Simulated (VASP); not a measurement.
Level of theory: r2SCAN meta-GGA, VASP's PBE PAW potentials (set 64) (plane waves; VASP 6.6.1).

A VASP calculation is set up with these files.

File POSCAR:
```
Mg
1.0
  1.6050000000  -2.7799420000   0.0000000000
  1.6050000000   2.7799420000   0.0000000000
  0.0000000000   0.0000000000   5.2100000000
Mg
2
Cart
  1.6050000000   0.9266491866   1.3025000000
  1.6050000000  -0.9266491866   3.9075000000
```

**INCAR**
```
ALGO=Normal
EDIFF=1E-6
EDIFFG=-0.01
ENCUT=520
IBRION=2
ISIF=3
ISMEAR=1
LASPH=.TRUE.
LCHARG=.FALSE.
LMIXTAU=.TRUE.
LREAL=.FALSE.
LWAVE=.FALSE.
METAGGA=R2SCAN
NELM=100
NSW=60
PREC=Accurate
SIGMA=0.1
SYSTEM=Mg
```

KPOINTS:
```
Automatic mesh
0
Gamma
12 12 7
0 0 0
```

POTCAR, in this order: Mg (PBE.64 set). Program: vasp_std.

The resulting files:

File OSZICAR:
```
       N       E                     dE             d eps       ncg     rms          rms(c)
DAV:   1    -0.550542926579E+01   -0.55054E+01   -0.13336E+03   918   0.487E+02
DAV:   2    -0.830647597069E+01   -0.28010E+01   -0.24992E+01  1248   0.288E+01
DAV:   3    -0.833087339090E+01   -0.24397E-01   -0.24341E-01  1308   0.345E+00
DAV:   4    -0.833094559079E+01   -0.72200E-04   -0.72200E-04  1254   0.164E-01
DAV:   5    -0.833094619690E+01   -0.60611E-06   -0.60602E-06  1320   0.112E-02    0.971E-01
DAV:   6    -0.826551021916E+01    0.65436E-01   -0.89287E-02  1122   0.180E+00    0.703E-01
DAV:   7    -0.828864854783E+01   -0.23138E-01   -0.56962E-02  1026   0.245E+00    0.138E-01
DAV:   8    -0.829078346169E+01   -0.21349E-02   -0.13497E-02   984   0.105E+00    0.306E-02
DAV:   9    -0.829064936619E+01    0.13410E-03   -0.13504E-03  1050   0.373E-01    0.245E-02
DAV:  10    -0.829084393928E+01   -0.19457E-03   -0.49829E-04  1080   0.230E-01    0.786E-03
DAV:  11    -0.829090181892E+01   -0.57880E-04   -0.14521E-05  1176   0.478E-02    0.209E-03
DAV:  12    -0.829089274588E+01    0.90730E-05   -0.16928E-06  1152   0.103E-02    0.127E-03
DAV:  13    -0.829090286181E+01   -0.10116E-04   -0.15565E-06  1020   0.163E-02    0.425E-04
DAV:  14    -0.829090000164E+01    0.28602E-05   -0.24703E-07   588   0.423E-03    0.532E-05
DAV:  15    -0.829089992239E+01    0.79250E-07   -0.58199E-09   588   0.947E-04
   1 F= -.82908999E+01 E0= -.82908408E+01  d E =-.829090E+01
       N       E                     dE             d eps       ncg     rms          rms(c)
DAV:   1    -0.829932245266E+01   -0.84225E-02   -0.29385E-02  1158   0.119E+00    0.495E-02
DAV:   2    -0.829942454498E+01   -0.10209E-03   -0.36819E-04  1116   0.152E-01    0.357E-02
DAV:   3    -0.829948952971E+01   -0.64985E-04   -0.70312E-05  1116   0.880E-02    0.805E-03
DAV:   4    -0.829947929512E+01    0.10235E-04   -0.23665E-05   984   0.445E-02    0.141E-03
DAV:   5    -0.829946131765E+01    0.17977E-04   -0.37204E-06  1002   0.184E-02    0.101E-03
DAV:   6    -0.829946898897E+01   -0.76713E-05   -0.11638E-06   606   0.103E-02    0.901E-05
DAV:   7    -0.829946848075E+01    0.50822E-06   -0.70034E-08   510   0.207E-03
   2 F= -.82994685E+01 E0= -.82994777E+01  d E =-.856856E-02
       N       E                     dE             d eps       ncg     rms          rms(c)
DAV:   1    -0.829986816539E+01   -0.39918E-03   -0.18154E-03  1140   0.298E-01    0.129E-02
DAV:   2    -0.829988013155E+01   -0.11966E-04   -0.22788E-05  1110   0.388E-02    0.921E-03
DAV:   3    -0.829988994065E+01   -0.98091E-05   -0.36501E-06  1146   0.199E-02    0.187E-03
DAV:   4    -0.829989001662E+01   -0.75966E-07   -0.12471E-06   912   0.959E-03
   3 F= -.82998900E+01 E0= -.82998751E+01  d E =-.899009E-02
       N       E                     dE             d eps       ncg     rms          rms(c)
DAV:   1    -0.829988701257E+01    0.29281E-05   -0.19485E-05  1182   0.293E-02    0.164E-03
DAV:   2    -0.829989224634E+01   -0.52338E-05   -0.36025E-07   564   0.441E-03    0.108E-03
DAV:   3    -0.829988732739E+01    0.49190E-05   -0.69202E-07   504   0.772E-03    0.357E-04
DAV:   4    -0.829989216290E+01   -0.48355E-05   -0.37649E-07   492   0.582E-03    0.109E-04
DAV:   5    -0.829989107362E+01    0.10893E-05   -0.17640E-08   492   0.121E-03    0.453E-05
DAV:   6    -0.829989118721E+01   -0.11359E-06   -0.13376E-09   492   0.315E-04
   4 F= -.82998912E+01 E0= -.82998735E+01  d E =-.899126E-02
       N       E                     dE             d eps       ncg     rms          rms(c)
DAV:   1    -0.829994596594E+01   -0.54892E-04   -0.15872E-04  1224   0.718E-02    0.509E-03
DAV:   2    -0.829994522599E+01    0.73995E-06   -0.10155E-06   984   0.804E-03
   5 F= -.82999452E+01 E0= -.82998925E+01  d E =-.540388E-04
       N       E                     dE             d eps       ncg     rms          rms(c)
DAV:   1    -0.830000684930E+01   -0.60883E-04   -0.83855E-04  1224   0.166E-01    0.131E-02
DAV:   2    -0.830000204872E+01    0.48006E-05   -0.60046E-06  1026   0.188E-02    0.796E-03
DAV:   3    -0.830000329948E+01   -0.12508E-05   -0.13851E-06   756   0.836E-03    0.928E-04
DAV:   4    -0.830000012776E+01    0.31717E-05   -0.74564E-07   516   0.432E-03    0.282E-04
DAV:   5    -0.830000128854E+01   -0.11608E-05   -0.81832E-08   480   0.167E-03    0.151E-04
DAV:   6    -0.830000050068E+01    0.78786E-06   -0.23542E-08   474   0.105E-03
   6 F= -.83000005E+01 E0= -.82998828E+01  d E =-.109313E-03
```

**OUTCAR**
```
------------------------ aborting loop because EDIFF is reached ----------------------------------------
  FORCE on cell =-STRESS in cart. coord.  units (eV):
  Direction    XX          YY          ZZ          XY          YZ          ZX
  --------------------------------------------------------------------------------------
  Total       -0.0031240     -0.0031240     -0.0138366      0.0000000      0.0000000      0.0000000
  in kB       -0.1117147     -0.1117147     -0.4947947      0.0000000      0.0000000      0.0000000
  external PRESSURE =      -0.2394080 kB  Pullay stress =       0.0000000 kB
  volume of cell :       44.80
      direct lattice vectors                 reciprocal lattice vectors
     1.592670609 -2.758586859 -0.000000000     0.313938109 -0.181252223  0.000000000
     1.592670609  2.758586859 -0.000000000     0.313938109  0.181252223  0.000000000
    -0.000000000 -0.000000000  5.098845731     0.000000000 -0.000000000  0.196122819
 POSITION                                       TOTAL-FORCE (eV/Angst)
 -----------------------------------------------------------------------------------
      1.59267      0.91953      1.27471        -0.000000      0.000000     -0.000000
      1.59267     -0.91953      3.82413         0.000000     -0.000000      0.000000
 -----------------------------------------------------------------------------------
    total drift:                                0.000001     -0.000006      0.000001
  FREE ENERGIE OF THE ION-ELECTRON SYSTEM (eV)
  ---------------------------------------------------
  free  energy   TOTEN  =        -8.3000005007 eV

  energy  without entropy=       -8.2996475065  energy(sigma->0) =       -8.29988284

 reached required accuracy - stopping structural energy minimisation
```
(Selected blocks of OUTCAR.)

File CONTCAR:
```
Mg
   1.00000000000000
     1.5926706094171512   -2.7585868585591351   -0.0000000000000000
     1.5926706094171512    2.7585868585591351   -0.0000000000000000
    -0.0000000000000000   -0.0000000000000000    5.0988457308185584
  Mg
     2
Direct
     0.3333330000000032    0.6666669999999968    0.2500000000000000
     0.6666669999999968    0.3333330000000032    0.7500000000000000
```

Energy and stress use the plane-wave basis of the starting cell.

The compound is Mg in the hcp structure. This run relaxes it. Symmetry was kept, so distortions that lower it aren't found.
